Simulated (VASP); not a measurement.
A cell of ZrN (rock salt) near equilibrium:

```xyz
2
Lattice="0.0000 2.2978 2.2978 2.2978 0.0000 2.2978 2.2978 2.2978 0.0000" Properties=species:S:1:pos:R:3 pbc="T T T"
Zr     0.0000     0.0000     0.0000
N      2.2978     2.2978     2.2978
```

All values below come from PBE GGA, VASP's PBE PAW potentials (set 64) (plane waves; VASP).

| run | ΔE (meV/atom) | σxx | σyy | σzz | largest shear component, with its sign (GPa) |
|---|---|---|---|---|---|
| as it is | 0.0 | -0.09 | -0.09 | -0.09 | 0.00 |
| after one change | 7.9 | -7.08 | -7.08 | -7.08 | 0.00 |
Stress is in GPa, positive when the cell is compressed.

### Question
Which change was made?
A) isotropic strain of +1.5 %
B) isotropic strain of +3.0 %
C) isotropic strain of +1.0 %
D) biaxial strain of +1.5 % in the yz plane

### Answer
C, isotropic strain of +1.0 %

The compound is ZrN in the rock salt structure. The electron count is odd and the run is not spin-polarised, which forces a metal.
